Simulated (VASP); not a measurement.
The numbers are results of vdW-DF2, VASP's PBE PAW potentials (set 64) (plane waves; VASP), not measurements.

VASP ran on this input.

File KPOINTS:
```
k-points along high-symmetry lines
15
Line-mode
Reciprocal
  0.000000   0.000000   0.000000 ! GAMMA
  0.500000  -0.500000   0.500000 ! H

  0.500000  -0.500000   0.500000 ! H
 -0.000000   0.000000   0.500000 ! N

 -0.000000   0.000000   0.500000 ! N
  0.000000   0.000000   0.000000 ! GAMMA

  0.000000   0.000000   0.000000 ! GAMMA
  0.250000   0.250000   0.250000 ! P

  0.250000   0.250000   0.250000 ! P
  0.500000  -0.500000   0.500000 ! H

  0.250000   0.250000   0.250000 ! P
 -0.000000   0.000000   0.500000 ! N
```

POSCAR:
```
Cs
1
   -2.9912813881     2.9912813881     2.9912813881
    2.9912813881    -2.9912813881     2.9912813881
    2.9912813881     2.9912813881    -2.9912813881
Cs
1
Direct
  0.0000000000   0.0000000000   0.0000000000
```

INCAR:
```
# general
SYSTEM  =Cs
PREC    =Accurate
ENCUT   =520   # plane-wave cut-off (eV)
LREAL   =.False.
LASPH   =.True.   # aspherical one-centre terms
ICHARG  =11   # fixed density

# electronic loop
EDIFF   =1E-7   # SCF stop (eV)
NELM    =100   # most electronic steps
ALGO    =Normal   # blocked Davidson
LMAXMIX =4   # l cut-off of mixed one-centre charges

# smearing
ISMEAR  =0   # Gaussian
SIGMA   =0.05

# functional
GGA     =ML
LUSE_VDW=.True.
AGGAC   =0.0
ZAB_VDW =-1.8867

# output
LWAVE   =.False.
LCHARG  =.False.
LORBIT  =11   # lm-projected
```

POTCAR, in this order: Cs_sv (PBE.64 set). Program: vasp_std. Read from the step before: CHGCAR.

Output

### OSZICAR
```
       N       E                     dE             d eps       ncg     rms          rms(c)
DAV:   1     0.563778254008E+02    0.56378E+02   -0.30548E+03  1440   0.789E+02
DAV:   2     0.597348136333E+01   -0.50404E+02   -0.49222E+02  1960   0.123E+02
DAV:   3     0.166273255350E+01   -0.43107E+01   -0.43099E+01  1488   0.450E+01
DAV:   4     0.160696640309E+01   -0.55766E-01   -0.55765E-01  2656   0.601E+00
DAV:   5     0.160692073189E+01   -0.45671E-04   -0.45671E-04  1824   0.107E-01
DAV:   6     0.160692069829E+01   -0.33597E-07   -0.33523E-07  2592   0.356E-03
   1 F= 0.16069207E+01 E0= 0.16074173E+01  d E =-.993117E-03
```

File OUTCAR:
```
 val. band max:        0.7231236439   @ k =   0.0893   0.0893   0.4107

 cond. band min:       0.7609347719   @ k =   0.3214  -0.3214   0.3214



 k-point     1 :       0.0000    0.0000    0.0000
  band No.  band energies     occupation
      1     -23.2721      2.00000
      2      -9.9980      2.00000
      3      -9.9980      2.00000
      4      -9.9980      2.00000
      5      -1.1907      2.00000
      6       2.8852      0.00000
      7       2.8852      0.00000
      8       2.8852      0.00000

 k-point     2 :       0.0357   -0.0357    0.0357
  band No.  band energies     occupation
      1     -23.2719      2.00000
      2     -10.0013      2.00000
      3      -9.9996      2.00000
      4      -9.9996      2.00000
      5      -1.1595      2.00000
      6       2.8695      0.00000
      7       2.8695      0.00000
      8       2.9019      0.00000

 k-point     3 :       0.0714   -0.0714    0.0714
  band No.  band energies     occupation
      1     -23.2711      2.00000
      2     -10.0107      2.00000
      3     -10.0041      2.00000
      4     -10.0041      2.00000
      5      -1.0667      2.00000
      6       2.8286      0.00000
      7       2.8286      0.00000
      8       2.9517      0.00000

 k-point     4 :       0.1071   -0.1071    0.1071
  band No.  band energies     occupation
      1     -23.2700      2.00000
      2     -10.0249      2.00000
      3     -10.0115      2.00000
      4     -10.0115      2.00000
      5      -0.9155      2.00000
      6       2.7774      0.00000
      7       2.7775      0.00000
      8       3.0348      0.00000

 k-point     5 :       0.1429   -0.1429    0.1429
  band No.  band energies     occupation
      1     -23.2685      2.00000
      2     -10.0423      2.00000
      3     -10.0214      2.00000
      4     -10.0214      2.00000
      5      -0.7111      2.00000
      6       2.7326      0.00000
      7       2.7327      0.00000
      8       2.9121      0.00000
...
```

Cs is a metal: the printed valence band maximum and conduction band minimum are only sampled levels of a partly filled band on either side of the Fermi level, not the edges of a gap. The density is held fixed in this step, so its total energy and stress have no physical meaning. Unless said otherwise, spin-orbit coupling is left out, though it shifts the bands of the heavy elements here.

The compound is Cs in the bcc structure. It was relaxed first, which changed the volume by -6 %.
